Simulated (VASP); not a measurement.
Calculation: PBEsol GGA, VASP's PBE PAW potentials (set 64) (plane waves; VASP).

VASP ran on this input.

POSCAR:
```
CrO
1
    2.5752310837    -0.0000000000    -0.0000000000
   -1.2876155419     2.2302155605     0.0000000000
   -0.0000000000     0.0000000000     6.2958557930
Cr O
2 2
Direct
  0.3333330000   0.6666670000   0.0324472288
  0.6666670000   0.3333330000   0.5324472288
  0.3333330000   0.6666670000   0.3425527712
  0.6666670000   0.3333330000   0.8425527712
```

File KPOINTS:
```
k-points along high-symmetry lines
10
Line-mode
Reciprocal
  0.000000   0.000000   0.000000 ! GAMMA
  0.500000   0.000000   0.000000 ! M

  0.500000   0.000000   0.000000 ! M
  0.333333   0.333333   0.000000 ! K

  0.333333   0.333333   0.000000 ! K
  0.000000   0.000000   0.000000 ! GAMMA

  0.000000   0.000000   0.000000 ! GAMMA
  0.000000   0.000000   0.500000 ! A

  0.000000   0.000000   0.500000 ! A
  0.500000   0.000000   0.500000 ! L

  0.500000   0.000000   0.500000 ! L
  0.333333   0.333333   0.500000 ! H

  0.333333   0.333333   0.500000 ! H
  0.000000   0.000000   0.500000 ! A

  0.500000   0.000000   0.500000 ! L
  0.500000   0.000000   0.000000 ! M

  0.333333   0.333333   0.500000 ! H
  0.333333   0.333333   0.000000 ! K
```

INCAR:
```
# general
SYSTEM  = CrO
PREC    = Accurate
ENCUT   = 520
LREAL   = F   # projection in real space or not
LASPH   = T
ICHARG  = 11   # fixed density

# electronic loop
EDIFF   = 1E-7
NELM    = 100   # most electronic steps
ALGO    = Normal   # blocked Davidson
LMAXMIX = 4   # l cut-off of mixed one-centre charges

# smearing
ISMEAR  = 0
SIGMA   = 0.05   # width (eV)

# functional
GGA     = PS   # PBEsol

# output
LWAVE   = F
LCHARG  = F
LORBIT  = 11
```

POTCAR, in this order: Cr_pv O (PBE.64 set). Program: vasp_std. Read from the step before: CHGCAR.

Output of the run:

**OSZICAR**
```
       N       E                     dE             d eps       ncg     rms          rms(c)
DAV:   1     0.402949982444E+03    0.40295E+03   -0.21845E+04  3960   0.201E+03
DAV:   2    -0.826137359500E-01   -0.40303E+03   -0.39292E+03  4086   0.540E+02
DAV:   3    -0.345813342747E+02   -0.34499E+02   -0.33771E+02  5378   0.150E+02
DAV:   4    -0.354918163816E+02   -0.91048E+00   -0.83320E+00  4728   0.214E+01
DAV:   5    -0.355087650384E+02   -0.16949E-01   -0.16946E-01  5110   0.314E+00
DAV:   6    -0.355093410363E+02   -0.57600E-03   -0.57599E-03  5036   0.478E-01
DAV:   7    -0.355093579416E+02   -0.16905E-04   -0.16904E-04  5554   0.766E-02
DAV:   8    -0.355093582235E+02   -0.28195E-06   -0.28244E-06  4524   0.745E-03
DAV:   9    -0.355093582289E+02   -0.53478E-08   -0.51130E-08  3022   0.111E-03
   1 F= -.35509358E+02 E0= -.35507195E+02  d E =-.432582E-02
```

File OUTCAR:
```
 val. band max:        9.2714774522   @ k =   0.4444   0.0000   0.5000

 cond. band min:       9.2869573233   @ k =   0.3889   0.0000   0.0000



 k-point     1 :       0.0000    0.0000    0.0000
  band No.  band energies     occupation
      1     -34.3511      2.00000
      2     -34.2585      2.00000
      3     -33.7747      2.00000
      4     -33.7747      2.00000
      5     -33.7713      2.00000
      6     -33.7713      2.00000
      7     -11.9859      2.00000
      8     -11.2574      2.00000
      9       0.6368      2.00000
     10       1.8147      2.00000
     11       4.7918      2.00000
     12       4.7918      2.00000
     13       5.2538      2.00000
     14       5.2538      2.00000
     15       7.1741      2.00000
     16       7.5932      2.00000
     17       8.8935      2.00000
     18       8.8935      2.00000
     19       9.4776      0.00000
     20       9.4776      0.00000
     21      10.3930      0.00000
     22      10.3930      0.00000

 k-point     2 :       0.0556    0.0000    0.0000
  band No.  band energies     occupation
      1     -34.3467      2.00000
      2     -34.2554      2.00000
      3     -33.7953      2.00000
      4     -33.7920      2.00000
      5     -33.7794      2.00000
      6     -33.7758      2.00000
      7     -11.9439      2.00000
      8     -11.2294      2.00000
      9       0.7072      2.00000
     10       1.8398      2.00000
     11       4.6139      2.00000
     12       4.7795      2.00000
     13       5.1305      2.00000
     14       5.2541      2.00000
     15       7.1697      2.00000
     16       7.7380      2.00000
     17       8.8058      2.00000
     18       8.9108      2.00000
     19       9.4178      0.00018
     20       9.4795      0.00000
     21      10.3334      0.00000
     22      10.4266      0.00000

 k-point     3 :       0.1111    0.0000    0.0000
  band No.  band energies     occupation
      1     -34.3341      2.00000
      2     -34.2466      2.00000
...
```

The density is held fixed in this step, so its total energy and stress have no physical meaning.

The structure was generated: CrO was put into the wurtzite type (P6_3mc), which need not be its known phase. It was relaxed first, which changed the volume by -32 %. The run is not spin-polarised, so no magnetic state was tried. In this state it is a metal: band 18 is filled at Γ and empty at M. The printed band maximum and minimum are only the levels nearest the Fermi level on this path, not the edges of a gap.
